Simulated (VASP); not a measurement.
# Which magnetic order does CuSiO3 take?, part 3 of 4

Is CuSiO3 a ferromagnet or an antiferromagnet at this level? The start is a computed cell from the Materials Project.

VASP 6.6.1, plane waves and PAW; the level of theory is named at each step.

Still holding for the runs below: The magnetic state follows from one typed start and may not be the lowest.

So far, largest spin moment in the PAW sphere (μB): step 2 (magnetic order, 10 atoms, start order ferro) 0.738.

## Step 3: Magnetic order, 20 atoms, start order antiferro q=(0,0,1/2) (continued)

Level of this step: PBEsol, DFT+U (Cu d 6 eV), spin-polarised, from moments of both signs; plane waves and PAW (Si, Cu, O) (VASP).

Spin density in the ac plane at fractional y = 0.500, with atoms of Si and O within 0.2 Å of it.

Ten even steps from '_' (-0.19 e/Å³) to '@' (0.19 e/Å³), each cell a mean:
```
++++++++++++==++++++++++++++++==================++
++++++++++++++++++++++++++++++==================++
==++++++++++++++++++++++======--============--====
==++++++++++++++++++++++====__..====++++====..__==
++++++++++++++++++++++++====::::==++++++++==::::==
++++======++++++======++++========++++++++========
====--====++++++====--====++++++++++++++++++++++++
==::__--==++++++==--__::==++++++++++++++++++++++++
==--::--====++====--..--==++++++++++++++++++++++++
==========================++++++++++++++++++++++++
++++========++========++++++++++++++++++++++++++++
++++==================++++++++++++++++++++++++++++
============++================++++++++++++++++++==
==============================++++++++++++++++++==
++======================++++++**++++++++++++**++++
++======================++++@@%%++++====++++%%@@++
========================++++####++========++####++
====++++++======++++++====++++++++========++++++++
++++**++++======++++**++++========================
++##@@**++======++**@@##++========================
++**##**++++==++++**%%**++========================
++++++++++++++++++++++++++========================
====++++++++==++++++++============================
====++++++++++++++++++============================
```
Columns run along a (9.0 Å), rows up along c (9.8 Å). Atoms in or near the plane, at fractional coordinates: Si at (0.75, 0.44), Si at (0.75, 0.94), Si at (0.25, 0.06), Si at (0.25, 0.56), O at (0.60, 0.35), O at (0.60, 0.85), O at (0.40, 0.15), O at (0.40, 0.65), O at (0.90, 0.35), O at (0.90, 0.85), O at (0.10, 0.15), O at (0.10, 0.65).

Valence density in the ac plane at fractional y = 0.500, with atoms of Si and O within 0.2 Å of it. It is the smooth field of the valence electrons, not physical close to the nuclei.

Ten even steps from '_' (-0.1 e/Å³) to '@' (6.8 e/Å³), each cell a mean:
```
__________________________________________________
____________________________......________......__
__________________________..++**--..____..--**++..
__________________________::%%@@==..____..==@@%%::
__________________________..==++::________::====..
______________________________..__________________
__..::..__________..::..__________________________
..==%%**::______::**%%==..________________________
..++@@##::______::**@@++..________________________
__..--::..______..::--..__________________________
__________________________________________________
__________________________________________________
__________________________________________________
____________________________......________......__
__________________________..++**--..____..--**++..
__________________________::%%@@==..____..==@@%%::
__________________________..==++::________::====..
______________________________..__________________
__..::..__________..::..__________________________
..==%%**::______::**%%==..________________________
..++@@##::______::**@@++..________________________
__..--::..______..::--..__________________________
__________________________________________________
__________________________________________________
```
Columns run along a (9.0 Å), rows up along c (9.8 Å). Atoms in or near the plane, at fractional coordinates: Si at (0.75, 0.44), Si at (0.75, 0.94), Si at (0.25, 0.06), Si at (0.25, 0.56), O at (0.60, 0.35), O at (0.60, 0.85), O at (0.40, 0.15), O at (0.40, 0.65), O at (0.90, 0.35), O at (0.90, 0.85), O at (0.10, 0.15), O at (0.10, 0.65).

The largest moment at the end is 0.74 μB, and the moments of the cell sum to 0.00 μB.

## Step 4: Magnetic order, 20 atoms, start order antiferro q=(0,1/2,1/2)

INCAR reads:

```
SYSTEM = CuSiO3
PREC = Normal
ENCUT = 480
EDIFF = 1E-06
NELM = 150
ISMEAR = -1
SIGMA = 0.02
LREAL = Auto
ALGO = Normal
GGA = PS
NBANDS = 86
ISPIN = 2
MAGMOM = 0 0 0 0 1 -1 1 -1 0 0 0 0 0 0 0 0 0 0 0 0
LDAU = .TRUE.
LDAUTYPE = 2
LDAUL = -1 2 -1
LDAUU = 0 6 0
LDAUJ = 0 0 0
LDAUPRINT = 1
LASPH = .TRUE.
LMAXMIX = 4
LORBIT = 11
LWAVE = .FALSE.
LCHARG = .FALSE.
KPAR = 4
AMIX = 0.2
BMIX = 1E-04
AMIX_MAG = 0.8
BMIX_MAG = 1E-04
```

POSCAR reads:

```
CuSiO3
1.0
    8.9581390000      0.0000000000      0.0000000000
    0.0000000000      5.7205060000      0.0000000000
    0.0000000000      2.8602530000      4.9182360000
Si Cu O
4 4 12
Direct
    0.7500000000      0.8110705000      0.8778590000
    0.7500000000      0.3110705000      0.8778590000
    0.2500000000      0.1889295000      0.1221410000
    0.2500000000      0.6889295000      0.1221410000
    0.5000000000      0.7500000000      0.5000000000
    0.5000000000      0.2500000000      0.5000000000
    0.0000000000      0.7500000000      0.5000000000
    0.0000000000      0.2500000000      0.5000000000
    0.5972540000      0.9021715000      0.6956570000
    0.5972540000      0.4021715000      0.6956570000
    0.4027460000      0.0978285000      0.3043430000
    0.4027460000      0.5978285000      0.3043430000
    0.9027460000      0.9021715000      0.6956570000
    0.9027460000      0.4021715000      0.6956570000
    0.0972540000      0.0978285000      0.3043430000
    0.0972540000      0.5978285000      0.3043430000
    0.2500000000      0.5273840000      0.9452320000
    0.2500000000      0.0273840000      0.9452320000
    0.7500000000      0.9726160000      0.0547680000
    0.7500000000      0.4726160000      0.0547680000
```

KPOINTS reads:

```
Automatic mesh
0
Gamma
4 6 6
0 0 0
```

Potentials, in the order of the species: Si, Cu and O (PBE family, release 64).

Command:

```console
$ mpirun -np 4 vasp_std
```

The program printed:

```text
[... set-up lines as in an earlier step ...]
 entering main loop
       N       E                     dE             d eps       ncg     rms          rms(c)
DAV:   1     0.177399392957E+04    0.17740E+04   -0.55272E+04 13440   0.174E+03
DAV:   2     0.228719808461E+03   -0.15453E+04   -0.14052E+04 14688   0.494E+02
DAV:   3    -0.114568948797E+03   -0.34329E+03   -0.32671E+03 14384   0.242E+02
DAV:   4    -0.150450938843E+03   -0.35882E+02   -0.35330E+02 20328   0.834E+01
[...]
DAV:  17    -0.134428075376E+03   -0.18023E-04   -0.41290E-05 20672   0.571E-02    0.101E-02
DAV:  18    -0.134428077711E+03   -0.23350E-05   -0.15931E-05 20456   0.205E-02    0.640E-03
DAV:  19    -0.134428077330E+03    0.38087E-06   -0.17249E-06  9360   0.120E-02
   1 F= -.13442808E+03 E0= -.13442808E+03  d E =-.107922E-10  mag=     0.0000
```

The job ended after 8.6 min (4 MPI ranks of AMD EPYC 7R43, shared host; peak memory 3.4 GiB; 33 min of CPU time).

From OUTCAR (step 4):

```text
  Total       -6.6026170    -10.8810301     -6.3910044      0.0000000      0.0000000     -0.0000000
  in kB      -41.9725238    -69.1701933    -40.6273120      0.0000000      0.0000000     -0.0000000
  external PRESSURE =     -50.5900097 kB  Pullay stress =       0.0000000 kB

 POSITION                                       TOTAL-FORCE (eV/Angst)
 -----------------------------------------------------------------------------------
      6.71860      7.15063      4.31752        -0.000000      0.000000     -0.080297
      6.71860      4.29038      4.31752        -0.000000      0.000000     -0.080297
      2.23953      1.43013      0.60072        -0.000000      0.000000      0.080297
      2.23953      4.29038      0.60072        -0.000000      0.000000      0.080297
      4.47907      5.72051      2.45912        -0.000000     -0.000000      0.000000
      4.47907      2.86025      2.45912        -0.000000     -0.000000      0.000000
      0.00000      5.72051      2.45912        -0.000000      0.000000      0.000000
      0.00000      2.86025      2.45912        -0.000000      0.000000      0.000000
      5.35028      7.15063      3.42141        -0.246553      0.000000     -0.393487
      5.35028      4.29038      3.42141        -0.246553      0.000000     -0.393487
      3.60785      1.43013      1.49683         0.246553     -0.000000      0.393487
      3.60785      4.29038      1.49683         0.246553     -0.000000      0.393487
      8.08692      7.15063      3.42141         0.246553      0.000000     -0.393487
      8.08692      4.29038      3.42141         0.246553      0.000000     -0.393487
[...]
-----------------------------------------------------------------------------------
    total drift:                                0.000000     -0.000000     -0.000000

  FREE ENERGIE OF THE ION-ELECTRON SYSTEM (eV)
  ---------------------------------------------------
  free  energy   TOTEN  =      -134.4280773302 eV

  energy  without entropy=     -134.4280773302  energy(sigma->0) =     -134.42807733

 magnetization (x)
# of ion       s       p       d       tot
------------------------------------------
    1        0.000   0.000   0.000   0.000
    2        0.000   0.000   0.000   0.000
    3        0.000   0.000   0.000   0.000
    4        0.000   0.000   0.000   0.000
    5       -0.001  -0.001   0.738   0.736
    6        0.001   0.001  -0.738  -0.736
    7       -0.001  -0.001   0.738   0.736
    8        0.001   0.001  -0.738  -0.736
    9        0.000   0.000   0.000   0.000
   10        0.000   0.000   0.000   0.000
   11        0.000   0.000   0.000   0.000
   12        0.000   0.000   0.000   0.000
   13        0.000   0.000   0.000   0.000
[...]
--------------------------------------------------
tot          0.000   0.000   0.000   0.000

[... 3 further parts left out ...]
[key lines of the parts left out:]
E-fermi :   2.1957
```

Spin moment in the PAW sphere by atom:

```csv
atom,spin moment in the PAW sphere (μB)
Si1,0.000
Si2,0.000
Si3,0.000
Si4,0.000
Cu5,0.736
Cu6,-0.736
Cu7,0.736
Cu8,-0.736
O9,0.000
O10,0.000
O11,0.000
O12,0.000
O13,0.000
O14,0.000
O15,0.000
O16,0.000
O17,0.016
O18,-0.016
O19,0.016
O20,-0.016
```

The largest moment at the end is 0.74 μB, and the moments of the cell sum to 0.00 μB.

## Step 5: Magnetic order, 20 atoms, start order antiferro q=(0,1/2,1/2) (run 2)

Changes to INCAR since step 4:

```diff
@@ -12,3 +12,3 @@
 ISPIN = 2
-MAGMOM = 0 0 0 0 1 -1 1 -1 0 0 0 0 0 0 0 0 0 0 0 0
+MAGMOM = 0 0 0 0 1 -1 -1 1 0 0 0 0 0 0 0 0 0 0 0 0
 LDAU = .TRUE.
```

POSCAR is that of step 4.

KPOINTS is that of step 4.

Command:

```console
$ mpirun -np 4 vasp_std
```

The program printed:

```text
[... set-up lines as in an earlier step ...]
 entering main loop
       N       E                     dE             d eps       ncg     rms          rms(c)
DAV:   1     0.177577599909E+04    0.17758E+04   -0.55247E+04 13430   0.174E+03
DAV:   2     0.228844887888E+03   -0.15469E+04   -0.14053E+04 14664   0.494E+02
DAV:   3    -0.114633658991E+03   -0.34348E+03   -0.32683E+03 14338   0.242E+02
DAV:   4    -0.150372417196E+03   -0.35739E+02   -0.35167E+02 20096   0.834E+01
[...]
DAV:  17    -0.134434246690E+03   -0.17793E-04   -0.49028E-05 20840   0.593E-02    0.106E-02
DAV:  18    -0.134434248999E+03   -0.23087E-05   -0.14238E-05 20152   0.195E-02    0.585E-03
DAV:  19    -0.134434248756E+03    0.24270E-06   -0.15264E-06  9298   0.142E-02
   1 F= -.13443425E+03 E0= -.13443425E+03  d E =-.306426E-11  mag=    -0.0000
```

Elapsed: 7.8 min, on 4 MPI ranks; peak memory 3.4 GiB; 31 min of CPU time.

OUTCAR, selected parts (step 5):

```text
  Total       -6.6089631    -10.8958030     -6.3699082      0.0000000      0.0000000      0.0000000
  in kB      -42.0128653    -69.2641037    -40.4932048      0.0000000      0.0000000      0.0000000
  external PRESSURE =     -50.5900579 kB  Pullay stress =       0.0000000 kB

 POSITION                                       TOTAL-FORCE (eV/Angst)
 -----------------------------------------------------------------------------------
      6.71860      7.15063      4.31752         0.000000     -0.000000     -0.075496
      6.71860      4.29038      4.31752         0.000000     -0.000000     -0.075496
      2.23953      1.43013      0.60072         0.000000      0.000000      0.075496
      2.23953      4.29038      0.60072         0.000000      0.000000      0.075496
      4.47907      5.72051      2.45912         0.000000     -0.000000     -0.000000
      4.47907      2.86025      2.45912         0.000000      0.000000     -0.000000
      0.00000      5.72051      2.45912         0.000000     -0.000000     -0.000000
      0.00000      2.86025      2.45912         0.000000      0.000000     -0.000000
      5.35028      7.15063      3.42141        -0.244912     -0.000000     -0.398726
      5.35028      4.29038      3.42141        -0.244912     -0.000000     -0.398726
      3.60785      1.43013      1.49683         0.244912      0.000000      0.398726
      3.60785      4.29038      1.49683         0.244912      0.000000      0.398726
      8.08692      7.15063      3.42141         0.244912     -0.000000     -0.398726
      8.08692      4.29038      3.42141         0.244912     -0.000000     -0.398726
[...]
-----------------------------------------------------------------------------------
    total drift:                                0.000000     -0.000000     -0.000000

  FREE ENERGIE OF THE ION-ELECTRON SYSTEM (eV)
  ---------------------------------------------------
  free  energy   TOTEN  =      -134.4342487565 eV

  energy  without entropy=     -134.4342487565  energy(sigma->0) =     -134.43424876

 magnetization (x)
# of ion       s       p       d       tot
------------------------------------------
    1        0.000   0.000   0.000   0.000
    2        0.000   0.000   0.000   0.000
    3        0.000   0.000   0.000   0.000
    4        0.000   0.000   0.000   0.000
    5       -0.001  -0.001   0.737   0.735
    6        0.001   0.001  -0.737  -0.735
    7        0.001   0.001  -0.737  -0.735
    8       -0.001  -0.001   0.737   0.735
    9        0.000   0.000   0.000   0.000
   10        0.000   0.000   0.000   0.000
   11        0.000   0.000   0.000   0.000
   12        0.000   0.000   0.000   0.000
   13        0.000   0.000   0.000   0.000
[...]
--------------------------------------------------
tot          0.000   0.000  -0.000  -0.000

[... 2 parts as in an earlier step ...]

[... 1 further part left out ...]
[key lines of the parts left out:]
E-fermi :   2.2204
```

Spin moment in the PAW sphere by atom:

| atom | spin moment in the PAW sphere (μB) |
| --- | --- |
| Si1 | 0.000 |
| Si2 | 0.000 |
| Si3 | 0.000 |
| Si4 | 0.000 |
| Cu5 | 0.735 |
| Cu6 | -0.735 |
| Cu7 | -0.735 |
| Cu8 | 0.735 |
| O9 | 0.000 |
| O10 | 0.000 |
| O11 | 0.000 |
| O12 | 0.000 |
| O13 | 0.000 |
| O14 | 0.000 |
| O15 | 0.000 |
| O16 | 0.000 |
| O17 | 0.000 |
| O18 | 0.000 |
| O19 | 0.000 |
| O20 | 0.000 |

The largest moment at the end is 0.73 μB, and the moments of the cell sum to 0.00 μB.

(Continued in part 4 of 4.)

[Lines on the potential files, build, host, timing and source positions are cut from VASP's logs without a mark.]

[Logs are printed without paths, hosts, clocks, repeated set-up lines and the standing remarks that a program may print on its own settings, such as how far it seeks lower states.]

[Hosts, paths, dates, database ids (printed as entryN), source tags and the programs' standing remarks are cut or masked in the printed files.]

[Runs that stopped without an error message from VASP are left out.]

[In band tables of VASP the shares of atoms and orbitals are scaled to a sum of 1 inside the atoms' spheres.]
